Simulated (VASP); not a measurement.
These are PBEsol GGA, VASP's PBE PAW potentials (set 64) (plane waves; VASP) values and carry that method's errors.

A VASP calculation is set up with these files.

### POSCAR
```
GaN
1
    1.6069776416    -2.7833668836     0.0000000000
    1.6069776416     2.7833668836     0.0000000000
    0.0000000000     0.0000000000     5.2313938907
Ga N
2 2
Direct
  0.6666670000   0.3333330000   0.5000334008
  0.3333330000   0.6666670000   0.0000334008
  0.6666670000   0.3333330000   0.8769665992
  0.3333330000   0.6666670000   0.3769665992
```

### INCAR
```
SYSTEM=GaN
PREC=Accurate; ENCUT=620; LREAL=.FALSE.
LASPH=.TRUE.
EDIFF=1E-6; NELM=100; ALGO=Normal
LMAXMIX=4
ISMEAR=0; SIGMA=0.05
GGA=PS
IBRION=2; NSW=40; ISIF=4
EDIFFG=-0.005
LWAVE=.FALSE.; LCHARG=.FALSE.
```

**KPOINTS**
```
Automatic
0
gamma
 9 9 5
0 0 0
```

POTCAR, in this order: Ga_d N (PBE.64 set). Program: vasp_std.

The run wrote:

File OUTCAR:
```
 ion  position               nearest neighbor table
   1  0.667  0.333  0.500-   4 1.96   4 1.96   4 1.96   3 1.97
   2  0.333  0.667  0.000-   3 1.96   3 1.96   3 1.96   4 1.97
   3  0.667  0.333  0.877-   2 1.96   2 1.96   2 1.96   1 1.97
   4  0.333  0.667  0.377-   1 1.96   1 1.96   1 1.96   2 1.97
  LATTYP: Found a hexagonal cell.
 ALAT       =     3.2139552500
 C/A-ratio  =     1.6277121129
 Subroutine PRICEL returns:
 Original cell was already a primitive cell.
 Subroutine GETGRP returns: Found 12 space group operations
The static configuration has the point symmetry C_3v.
 The point group associated with its full space group is C_6v.
The dynamic configuration has the point symmetry C_3v.
 Subroutine INISYM returns: Found 12 space group operations
 Subroutine IBZKPT returns following result:
 Found     36 irreducible k-points:

 Following reciprocal coordinates:
            Coordinates               Weight
  0.000000  0.000000  0.000000      1.000000
  0.111111  0.000000  0.000000      6.000000
  0.222222  0.000000  0.000000      6.000000
  0.333333  0.000000  0.000000      6.000000
  0.444444  0.000000  0.000000      6.000000
...
```

### OSZICAR
```
       N       E                     dE             d eps       ncg     rms          rms(c)
DAV:   1     0.296998175063E+03    0.29700E+03   -0.20412E+04  1656   0.337E+03
DAV:   2     0.111976686413E+02   -0.28580E+03   -0.27693E+03  1742   0.573E+02
DAV:   3    -0.279123328542E+02   -0.39110E+02   -0.38629E+02  1806   0.167E+02
DAV:   4    -0.297728450354E+02   -0.18605E+01   -0.18530E+01  2222   0.380E+01
DAV:   5    -0.298007812147E+02   -0.27936E-01   -0.27925E-01  1782   0.445E+00    0.101E+01
DAV:   6    -0.262248719027E+02    0.35759E+01   -0.13496E+01  2906   0.569E+01    0.305E+00
DAV:   7    -0.262973237866E+02   -0.72452E-01   -0.14900E+00  1710   0.109E+01    0.258E+00
DAV:   8    -0.262765698871E+02    0.20754E-01   -0.31278E-01  2770   0.785E+00    0.983E-01
DAV:   9    -0.262508499861E+02    0.25720E-01   -0.12275E-01  2786   0.576E+00    0.311E-01
DAV:  10    -0.262517258970E+02   -0.87591E-03   -0.58068E-03  1884   0.841E-01    0.138E-01
DAV:  11    -0.262515930440E+02    0.13285E-03   -0.11443E-03  2516   0.610E-01    0.293E-02
DAV:  12    -0.262516027902E+02   -0.97462E-05   -0.13837E-04  1754   0.935E-02    0.206E-02
DAV:  13    -0.262516021596E+02    0.63058E-06   -0.14270E-05  2270   0.900E-02    0.667E-03
DAV:  14    -0.262516022287E+02   -0.69087E-07   -0.17272E-06  1352   0.335E-02
   1 F= -.26251602E+02 E0= -.26251602E+02  d E =-.262516E+02
       N       E                     dE             d eps       ncg     rms          rms(c)
DAV:   1    -0.262517818534E+02   -0.17969E-03   -0.44255E-03  1788   0.577E-01    0.742E-02
DAV:   2    -0.262516846854E+02    0.97168E-04   -0.24899E-04  1932   0.258E-01    0.446E-02
DAV:   3    -0.262516262089E+02    0.58476E-04   -0.98681E-05  2212   0.158E-01    0.409E-03
DAV:   4    -0.262516285733E+02   -0.23644E-05   -0.28166E-05  1620   0.576E-02    0.270E-03
DAV:   5    -0.262516284035E+02    0.16979E-06   -0.89347E-07   948   0.110E-02
   2 F= -.26251628E+02 E0= -.26251628E+02  d E =-.261749E-04
       N       E                     dE             d eps       ncg     rms          rms(c)
DAV:   1    -0.262516292068E+02   -0.63352E-06   -0.21194E-05  1804   0.395E-02    0.518E-03
DAV:   2    -0.262516286921E+02    0.51474E-06   -0.96568E-07  1086   0.167E-02
   3 F= -.26251629E+02 E0= -.26251629E+02  d E =-.264634E-04
       N       E                     dE             d eps       ncg     rms          rms(c)
DAV:   1    -0.262516306273E+02   -0.14205E-05   -0.76806E-05  1836   0.763E-02    0.101E-02
DAV:   2    -0.262516287417E+02    0.18856E-05   -0.30228E-06  1720   0.291E-02    0.603E-03
DAV:   3    -0.262516277175E+02    0.10242E-05   -0.17176E-06  1186   0.211E-02    0.506E-04
DAV:   4    -0.262516277860E+02   -0.68514E-07   -0.73983E-07   810   0.106E-02
   4 F= -.26251628E+02 E0= -.26251628E+02  d E =-.255573E-04
       N       E                     dE             d eps       ncg     rms          rms(c)
DAV:   1    -0.262516286204E+02   -0.90296E-06   -0.13523E-05  1792   0.322E-02    0.399E-03
DAV:   2    -0.262516283336E+02    0.28684E-06   -0.64886E-07   822   0.148E-02
   5 F= -.26251628E+02 E0= -.26251628E+02  d E =-.261049E-04
       N       E                     dE             d eps       ncg     rms          rms(c)
DAV:   1    -0.262516286629E+02   -0.42496E-07   -0.78805E-06  1936   0.253E-02    0.330E-03
DAV:   2    -0.262516284696E+02    0.19330E-06   -0.20075E-07   828   0.742E-03
   6 F= -.26251628E+02 E0= -.26251628E+02  d E =-.262410E-04
       N       E                     dE             d eps       ncg     rms          rms(c)
DAV:   1    -0.262516423255E+02   -0.13663E-04   -0.38384E-03  1584   0.492E-01    0.326E-02
DAV:   2    -0.262516391622E+02    0.31633E-05   -0.21578E-04  1990   0.175E-01    0.195E-02
DAV:   3    -0.262516271765E+02    0.11986E-04   -0.23193E-05  2372   0.698E-02    0.359E-03
DAV:   4    -0.262516275786E+02   -0.40208E-06   -0.66012E-06  1666   0.230E-02
   7 F= -.26251628E+02 E0= -.26251628E+02  d E =0.891041E-06
       N       E                     dE             d eps       ncg     rms          rms(c)
DAV:   1    -0.262516358418E+02   -0.86653E-05   -0.86929E-04  1584   0.234E-01    0.153E-02
DAV:   2    -0.262516349637E+02    0.87817E-06   -0.48680E-05  1960   0.837E-02    0.920E-03
DAV:   3    -0.262516321888E+02    0.27748E-05   -0.48271E-06  1776   0.330E-02    0.160E-03
DAV:   4    -0.262516323349E+02   -0.14611E-06   -0.20335E-06  1110   0.132E-02
   8 F= -.26251632E+02 E0= -.26251632E+02  d E =-.386530E-05
```

### OUTCAR
```
------------------------ aborting loop because EDIFF is reached ----------------------------------------
  FORCE on cell =-STRESS in cart. coord.  units (eV):
  Direction    XX          YY          ZZ          XY          YZ          ZX
  --------------------------------------------------------------------------------------
  Total       -1.5850704     -1.5850703     -1.5707973      0.0000000      0.0000000      0.0000000
  in kB      -54.2664518    -54.2664504    -53.7777999      0.0000000      0.0000000      0.0000000
  external PRESSURE =     -54.1035674 kB  Pullay stress =       0.0000000 kB
  volume of cell :       46.80
      direct lattice vectors                 reciprocal lattice vectors
     1.606541296 -2.782611114 -0.000000000     0.311227605 -0.179687344  0.000000000
     1.606541296  2.782611114  0.000000000     0.311227605  0.179687344  0.000000000
     0.000000000  0.000000000  5.234236021     0.000000000 -0.000000000  0.191049849
  FREE ENERGIE OF THE ION-ELECTRON SYSTEM (eV)
  ---------------------------------------------------
  free  energy   TOTEN  =       -26.2516323349 eV

  energy  without entropy=      -26.2516323349  energy(sigma->0) =      -26.25163233

 reached required accuracy - stopping structural energy minimisation
```
(Selected blocks of OUTCAR.)

### CONTCAR
```
GaN
   1.00000000000000
     1.6065412964668104   -2.7826111140558445   -0.0000000000000000
     1.6065412964668104    2.7826111140558445    0.0000000000000000
     0.0000000000000000    0.0000000000000000    5.2342360207590728
  Ga              N
     2     2
Direct
     0.6666669999999968    0.3333330000000032    0.5001174940938392
     0.3333330000000032    0.6666669999999968    0.0001174940938392
     0.6666669999999968    0.3333330000000032    0.8768825059061632
     0.3333330000000032    0.6666669999999968    0.3768825059061633
```

File OUTCAR:
```
 val. band max:        4.9282041936   @ k =   0.0000   0.0000   0.0000

 cond. band min:       6.6348943578   @ k =   0.0000   0.0000   0.0000


 Fermi energy:         5.1399615266

 k-point     1 :       0.0000    0.0000    0.0000
  band No.  band energies     occupation
      1     -10.8454      2.00000
      2      -9.9718      2.00000
      3      -8.4539      2.00000
      4      -8.4394      2.00000
      5      -8.4394      2.00000
      6      -8.3820      2.00000
      7      -8.3820      2.00000
      8      -8.2014      2.00000
      9      -8.2014      2.00000
     10      -8.1083      2.00000
     11      -8.1083      2.00000
     12      -6.8674      2.00000
     13      -2.0405      2.00000
     14       3.9146      2.00000
     15       3.9147      2.00000
     16       4.8905      2.00000
     17       4.9282      2.00000
     18       4.9282      2.00000
     19       6.6349      0.00000
     20       8.9543      0.00000
     21      13.8840      0.00000
     22      14.5862      0.00000

 k-point     2 :       0.1111    0.0000    0.0000
  band No.  band energies     occupation
      1     -10.7288      2.00000
      2      -9.9433      2.00000
      3      -8.4418      2.00000
      4      -8.4230      2.00000
      5      -8.4002      2.00000
      6      -8.3679      2.00000
      7      -8.3595      2.00000
      8      -8.2110      2.00000
      9      -8.2023      2.00000
     10      -8.1269      2.00000
     11      -8.1057      2.00000
     12      -6.7834      2.00000
     13      -1.8686      2.00000
     14       3.0499      2.00000
     15       3.6696      2.00000
     16       3.9275      2.00000
     17       4.7707      2.00000
     18       4.8197      2.00000
     19       7.5471      0.00000
     20       9.6731      0.00000
     21      13.4844      0.00000
     22      13.9014      0.00000

 k-point     3 :       0.2222    0.0000    0.0000
  band No.  band energies     occupation
      1     -10.4402      2.00000
...
```

The compound is GaN in the wurtzite structure. This cell is one point of a volume scan, at 1.03 of the reference volume. Symmetry was kept, so distortions that lower it aren't found.
